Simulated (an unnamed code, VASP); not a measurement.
**Re (zigzag Re chain) in two plane-wave programs**

Wanted: the spread between two codes on one cell, functional and k mesh. Of the first pair: The structure shown is the end of the unnamed-code relaxation below.

Main program and level: unnamed code; plane waves, with VASP 6.6.1 beside it; PBE.

In doubt: warnings of the run leave room for a lower electronic state, so energies may not be the lowest and differences between runs may mislead.

## 1. Starting point

The cell holds 2 atoms: 2 Re. Cell: a = 9.000 Å, b = 7.500 Å, c = 3.201 Å, α = 90.0°, β = 90.0°, γ = 90.0°. Vacuum lies along a and b. The structure's axis is c.

## 2. The unnamed code: relaxation, PBE

The unnamed code runs on its default PAW (the set named soft_2) files.

This run makes the geometry at which the two programs are then compared.

File input.yaml:

```yaml
crystal:
  lattice:
    - [9.0, 0.0, 0.0]
    - [0.0, 7.5, 0.0]
    - [0.0, 0.0, 5.0663532878]
  atoms:
    - { symbol: Re, position: [0.425171449, 0.5, 0.0], spin: 2.0 }
    - { symbol: Re, position: [0.574828551, 0.5, 0.5], spin: 2.0 }
magnetization:
  spin_polarized: true
kpoints:
  mp_grid: { grid: [1, 1, 16] }
scf:
  occupations: { method: fermi_dirac, width: 0.05 }
hamiltonian:
  xc: pbe
relax:
  cell: { fix: [a, b, alpha, beta, gamma] }
  max_steps: 60
```

Run with:

```bash
$ dft run input.yaml --threads 4 --pin off --max-ram 8192MiB --backend cpu --events-out ev --progress --plain --runs-dir out
```

Numbers of over 12 decimals in the logs are rounded to 6 here.

The program printed:

```text
Engine: dft, aarch64-unknown-linux-gnu
Pseudopotentials: kind: paw
Pseudopotential: Re, paw, valence charge 15, recommended cutoff 420 eV (normal), Re.paw
Functional definition: PBE
  parameter kappa = 0.804
  parameter beta = 0.066725
  exchange = pbe_x(kappa = kappa, mu = beta*pi^2/3)
  correlation = pbe_c(beta = beta)
Crystal: 2 atoms, lattice volume = 341.979 Å³
Basis set: ecut = 420 eV, 6699 PW (Γ), exchange–correlation on 128×108×72 points (8 copies of the dense FFT grid, shifted against one another)
Bands: 21, of which v1, the nominal top of the filled ones, is band 15 counted from 1 (14 counted from 0)
Symmetry: 8 space group operations
Space group: Pmma (ITA 51), of the structure as read, at distance tolerance 7.0e-5 Å
Magnetic group: BNS 51.289 (UNI 387), of the structure as read, at distance tolerance 7.0e-5 Å
k-points: 9 of 16
Non-local potential: Re, projectors of the file, l = 0: 3, l = 1: 2, l = 2: 2, l = 3: 1
PAW form: soft (Blöchl's): semilocal exchange-correlation on the pseudo side does not see the compensation charge
PAW one-centre angular grid: Re, 590 points (default); XC on 64 Gauss nodes
Initial density: superposition of atomic densities (neutral atoms: chi_scale 0, normalization atom)
Starting moments: Σ|m| = 4 μB on 2 of 2 sites
Initial wavefunctions: pseudopotential atomic-orbital guess
Functional: x = pbe(κ = 0.804, μ = 0.219515), c = pbe(β = 0.066725)
SCF iter   1: F=—  HF=-21723.353314 eV  |F-HF|=—  |Δ(HF+E_count)|=         —  Δρ=1.51e-2 (↑1.22e-2 ↓1.51e-2)  dr2=2.00e0  dr2_m=3.93e-1  M=3.942 μB ∫|m|=3.943 μB  β_m=0.30  ethr=3.10e-3  ⟨swp⟩=6.1  Hψ=1768  notcnv=0
Mixer restart at iter 1: flushing history
preconditioner: auto → LDOS  [metal: Δε(μ)=0.027 eV  Ē_g=2.663 eV  σ=0.050 eV  W_gap=0.13  n_scr=38 (ndim 8)  ℏωp=7.5 eV  f_vac=0.649  D(μ)=5.88/eV (n_scr^D=34)]
spin=Collinear: LDOS preconditioning applied to the charge; magnetization (m = ρ↑ − ρ↓) channel mixes plain (no charge-response kernel on spin).
SCF iter   2: F=—  HF=-21723.122995 eV  |F-HF|=—  |Δ(HF+E_count)|=   2.30e-1  Δρ=1.10e-2 (↑8.89e-3 ↓1.10e-2)  dr2=7.81e-1  dr2_m=2.27e-1  M=4.036 μB ∫|m|=4.037 μB  β_m=0.57  ethr=3.10e-3  ⟨swp⟩=2.5  Hψ=694  notcnv=0
SCF iter   3: F=—  HF=-21723.190089 eV  |F-HF|=—  |Δ(HF+E_count)|=   6.71e-2  Δρ=2.93e-3 (↑2.83e-3 ↓2.93e-3)  dr2=2.68e-2  dr2_m=1.84e-2  M=4.276 μB ∫|m|=4.284 μB  β_m=0.72  ethr=2.60e-3  ⟨swp⟩=2.3  Hψ=617  notcnv=0
SCF iter   4: F=—  HF=-21723.268075 eV  |F-HF|=—  |Δ(HF+E_count)|=         —  Δρ=2.49e-3 (↑2.49e-3 ↓2.12e-3)  dr2=5.72e-3  dr2_m=1.50e-2  M=4.669 μB ∫|m|=4.682 μB  β_m=0.72  ethr=8.94e-5  ⟨swp⟩=2.4  Hψ=778  notcnv=0
Mixer restart at iter 4: flushing history
SCF iter   5: F=—  HF=-21723.275225 eV  |F-HF|=—  |Δ(HF+E_count)|=   7.15e-3  Δρ=1.41e-3 (↑1.41e-3 ↓1.33e-3)  dr2=1.16e-3  dr2_m=5.45e-3  M=4.791 μB ∫|m|=4.807 μB  β_m=0.86  ethr=1.91e-5  ⟨swp⟩=2.0  Hψ=642  notcnv=0
SCF iter   6: F=—  HF=-21723.281890 eV  |F-HF|=—  |Δ(HF+E_count)|=   6.66e-3  Δρ=6.42e-4 (↑6.33e-4 ↓6.42e-4)  dr2=1.40e-3  dr2_m=1.03e-3  M=5.004 μB ∫|m|=5.022 μB  β_m=0.89  ethr=3.87e-6  ⟨swp⟩=2.3  Hψ=755  notcnv=0
SCF iter   7: F=—  HF=-21723.282573 eV  |F-HF|=—  |Δ(HF+E_count)|=   6.84e-4  Δρ=2.64e-4 (↑1.45e-4 ↓2.64e-4)  dr2=2.40e-4  dr2_m=1.02e-4  M=5.072 μB ∫|m|=5.092 μB  β_m=0.94  ethr=3.87e-6  ⟨swp⟩=2.3  Hψ=676  notcnv=0
SCF iter   8: F=—  HF=-21723.282830 eV  |F-HF|=—  |Δ(HF+E_count)|=   2.57e-4  Δρ=9.10e-5 (↑9.10e-5 ↓7.00e-5)  dr2=6.60e-5  dr2_m=4.81e-6  M=5.106 μB ∫|m|=5.125 μB  β_m=0.83  ethr=7.98e-7  ⟨swp⟩=2.5  Hψ=713  notcnv=0
[...]
SCF 1 converged in 12 iterations: F = -21723.282835 eV  dr2 = 7.40e-10
  greatest PAW one-centre occupation: 1.000 electrons in one spin orbital (limit 2), on the Re atom at site 1 (counted from 0), in its partial waves of l = 0
[...]
Crystal: 2 atoms, lattice volume = 216.051 Å³
Basis set: ecut = 420 eV, 4237 PW (Γ), exchange–correlation on 128×108×72 points (8 copies of the dense FFT grid, shifted against one another)
[...]
preconditioner: auto → LDOS  [metal: Δε(μ)=0.059 eV  Ē_g=4.557 eV  σ=0.050 eV  W_gap=0.28  n_scr=10 (ndim 8)  ℏωp=9.5 eV  f_vac=0.632  D(μ)=4.23/eV (n_scr^D=20)]
spin=Collinear: LDOS preconditioning applied to the charge; magnetization (m = ρ↑ − ρ↓) channel mixes plain (no charge-response kernel on spin).
[...]
SCF iter  11: F=-21728.550280 eV  HF=-21728.550280 eV  |F-HF|=2.55e-11  |Δ(HF+E_count)|=   4.26e-9  Δρ=6.71e-8 (↑6.71e-8 ↓6.39e-8)  dr2=5.36e-12  dr2_m=7.31e-12  M=-0.000 μB ∫|m|=0.000 μB  ethr=1.00e-12  ⟨swp⟩=4.3  Hψ=1988  notcnv=0
the starting moments were not kept: the SCF closed with an absolute magnetisation of 1.8e-5 μB, where they sum to 4 μB in size (2 sites). That is at most 0.1 of that sum.
The SCF converged. Along the directions that its mixing steps explored, a Ritz value of the dielectric operator 1 − χ₀K read negative at each of the last 4 readings (its real part and the size of its imaginary part sum to between -0.14 and -0.14).
SCF 13 converged in 11 iterations: F = -21728.550280 eV  dr2 = 5.36e-12
relax step  13: F+E_penalty+E_count = -21728.55027999 eV  Δ(F+E_penalty+E_count) = -3.224e-4 eV  max|allowed force component| = 7.284e-4 eV/Å  Δτ_max = 0.0007 Å  P = -0.017 GPa  Ω = 216.051 Å³  energy of the carried Pulay correction = +1.033e-2 eV  fix = [a, b, alpha, beta, gamma]  reactions: a +0.203, b -0.251 GPa  (11 SCF iters, accepted)
Basis set: ecut = 420 eV, 4237 PW (Γ), exchange–correlation on 128×108×48 points (8 copies of the dense FFT grid, shifted against one another)
Initial wavefunctions: pseudopotential atomic-orbital guess (no wavefunctions were taken with the density)
iter 1 solved again at ethr=3.79e-7 eV; its pass at ethr=3.10e-3 eV (dr2=1.14e-4 eV) is discarded
SCF iter   1: F=—  HF=-21728.546075 eV  |F-HF|=—  |Δ(HF+E_count)|=         —  Δρ=1.43e-4 (↑1.43e-4 ↓1.43e-4)  dr2=2.38e-5  dr2_m=7.93e-12  M=-0.000 μB ∫|m|=0.000 μB  β_m=0.65  ethr=3.79e-7  ⟨swp⟩=3.2  Hψ=2872  notcnv=0
preconditioner: auto → LDOS  [metal: Δε(μ)=0.061 eV  Ē_g=4.558 eV  σ=0.050 eV  W_gap=0.28  n_scr=10 (ndim 8)  ℏωp=9.5 eV  f_vac=0.632  D(μ)=4.24/eV (n_scr^D=20)]
spin=Collinear: LDOS preconditioning applied to the charge; magnetization (m = ρ↑ − ρ↓) channel mixes plain (no charge-response kernel on spin).
SCF iter   2: F=—  HF=-21728.546061 eV  |F-HF|=—  |Δ(HF+E_count)|=   1.40e-5  Δρ=4.78e-5 (↑4.78e-5 ↓4.78e-5)  dr2=2.34e-6  dr2_m=4.31e-12  M=-0.000 μB ∫|m|=0.000 μB  β_m=0.60  ethr=7.95e-8  ⟨swp⟩=2.0  Hψ=638  notcnv=0
SCF iter   3: F=—  HF=-21728.546063 eV  |F-HF|=—  |Δ(HF+E_count)|=   1.98e-6  Δρ=6.66e-6 (↑6.66e-6 ↓6.66e-6)  dr2=1.27e-7  dr2_m=1.81e-12  M=-0.000 μB ∫|m|=0.000 μB  β_m=0.69  ethr=7.78e-9  ⟨swp⟩=2.4  Hψ=645  notcnv=0
SCF iter   4: F=—  HF=-21728.546063 eV  |F-HF|=—  |Δ(HF+E_count)|=   1.74e-7  Δρ=1.45e-6 (↑1.43e-6 ↓1.45e-6)  dr2=1.77e-8  dr2_m=1.03e-12  M=-0.000 μB ∫|m|=0.000 μB  β_m=0.69  ethr=4.24e-10  ⟨swp⟩=2.0  Hψ=508  notcnv=0
SCF iter   5: F=—  HF=-21728.546064 eV  |F-HF|=—  |Δ(HF+E_count)|=   1.79e-8  Δρ=3.18e-7 (↑3.18e-7 ↓3.17e-7)  dr2=6.97e-10  dr2_m=8.12e-13  M=-0.000 μB ∫|m|=0.000 μB  β_m=0.71  ethr=5.91e-11  ⟨swp⟩=2.0  Hψ=518  notcnv=0
SCF iter   6: F=—  HF=-21728.546063 eV  |F-HF|=—  |Δ(HF+E_count)|=   1.44e-8  Δρ=1.39e-7 (↑1.39e-7 ↓1.32e-7)  dr2=1.20e-10  dr2_m=8.15e-13  M=-0.000 μB ∫|m|=0.000 μB  β_m=0.86  ethr=2.32e-12  ⟨swp⟩=2.1  Hψ=540  notcnv=0
SCF iter   7: F=—  HF=-21728.546063 eV  |F-HF|=—  |Δ(HF+E_count)|=  3.97e-10  Δρ=3.69e-8 (↑3.69e-8 ↓3.25e-8)  dr2=7.89e-12  dr2_m=1.06e-12  M=-0.000 μB ∫|m|=0.000 μB  β_m=0.89  ethr=1.00e-12  ⟨swp⟩=2.0  Hψ=472  notcnv=0
SCF iter   8: F=-21728.546063 eV  HF=-21728.546063 eV  |F-HF|=3.64e-12  |Δ(HF+E_count)|=    0.00e0  Δρ=2.30e-8 (↑2.01e-8 ↓2.30e-8)  dr2=6.49e-13  dr2_m=7.91e-13  M=-0.000 μB ∫|m|=0.000 μB  ethr=1.00e-12  ⟨swp⟩=4.7  Hψ=1528  notcnv=0
the starting moments were not kept: the SCF closed with an absolute magnetisation of 2.5e-5 μB, where they sum to 4 μB in size (2 sites). That is at most 0.1 of that sum.
SCF 14 converged in 8 iterations: F = -21728.546063 eV  dr2 = 6.49e-13
relax step  14: F+E_penalty+E_count = -21728.54606349 eV  Δ(F+E_penalty+E_count) = +4.216e-3 eV  max|allowed force component| = 1.217e-3 eV/Å  Δτ_max = 0.0000 Å  P = -0.024 GPa  Ω = 216.051 Å³  fix = [a, b, alpha, beta, gamma]  reactions: a +0.201, b -0.254 GPa  stress off target by 1.82e-2 GPa on what of the cell is left free  SCF on the basis re-selected at this cell (its energy is not comparable with the rows above)  (8 SCF iters)
basis re-selected at this cell: Δ(F+E_penalty+E_count) = +4.216e-3 eV, ΔP = -0.007 GPa vs the last step (what re-selecting the basis moved, of the pressure what is left beyond the Pulay correction that the steps carried, after the strain that the cell walked since its last selection, with what the two solves' SCF thresholds leave and, on support functions, any second-order correction that the steps lacked; it is no measure of the basis error at this ecutwfc). The dense FFT grid was sized anew with the basis: this SCF ran on 64×54×24 points, the steps before it on 64×54×36, so part of this shift can come from that change (see relax.cell in the input reference). [rest of the remark cut]
SCF converged after 8 iterations
Magnetization: -0.0000 μB (15.0000 up, 15.0000 down)
Absolute magnetization: 0.0000 μB (∫|ρ↑−ρ↓|, with the PAW one-centre terms)
Spin contamination: 0.0000 ħ² per cell (⟨S²⟩ above its minimum at these occupations)
Per-site moments (μB) at R_I (Å): [(-5.531609283075172e-6, 0.920192), (-5.531609283050373e-6, 0.920192)]
Free energy (F): -21728.546063 eV
Harris-Foulkes:  -21728.546063 eV  (|F-HF|=3.64e-12)
Internal energy: -21728.511284 eV  (E = F + TS)
E sigma→0 (E₀):  -21728.528674 eV
Entropy (-TS):   -0.034780 eV (-17.390 meV/atom)
Fermi energy:    -0.128409 eV
--- Per-component energies (eV) ---
  E_band       = -871.268750
  E_kinetic    = 1071.847687
  E_local      = -7899.924981  (includes V_loc(G=0)·N_el)
  E_nonlocal   = 109.186189
  E_hartree    = 3366.967656
  E_xc         = -798.221690
  E_vxc        = -595.137944  (∫ρ·V_xc dr)
  E_paw        = -17321.315815  (= ΣΔE_a)
  E_vpaw       = -291.174792  (= ΣTr[D̂ρ^β])
  E_aug_tail   = -0.000150  (compensation charges beyond the density's cutoff)
  E_ewald      = -257.050180
  E_smearing   = -0.034780  (= −TS)
  E_closure    = 0.000000  (closes the sum)
  Σ components = -21728.546063   (vs F -21728.546063, Δ=0.00e0)
--- Forces (eV/Å), atoms counted from 1 ---
  atom   1  Re     0.00121734     0.00000000     0.00000000
  atom   2  Re    -0.00121734     0.00000000     0.00000000
  max |Σ_I F_I| component: 0.00e0 eV/Å
--- Stress (GPa, compression-positive) ---
        0.200537       0.000000       0.000000
        0.000000      -0.254274       0.000000
        0.000000       0.000000      -0.018150
  P = ⅓ Tr σ = -0.0240 GPa (-0.240 kbar)
--- Relaxed structure (13 steps of the walk, 13 accepted, 1 SCFs on fresh bases) ---
  F+E_penalty+E_count = -21728.54606349 eV   max|allowed force component| = 1.217e-3 eV/Å   (the final SCF, on the basis selected at the relaxed cell)
  cell:  # Å, volume = 216.0508 Å³
    - [9.0, 0.0, 0.0]
    - [0.0, 7.5, 0.0]
    - [0.0, 0.0, 3.200753]
  atoms:
    - { symbol: Re, position: [0.413663, 0.5, 0.0] }
    - { symbol: Re, position: [0.586337, 0.5, 0.5] }
```

It took 58 s on 4 threads of Arm Neoverse V1, shared host.

[end of part 1 of 2]

[Lines on the potential files, build, host, timing and source positions are cut from VASP's logs without a mark.]

[Logs are printed without paths, hosts, clocks, repeated set-up lines and the standing remarks that a program may print on its own settings, such as how far it seeks lower states.]

[Hosts, paths, dates, database ids (printed as entryN), source tags and the programs' standing remarks are cut or masked in the printed files.]

[VASP runs that did not converge can be left out without a line of their own.]
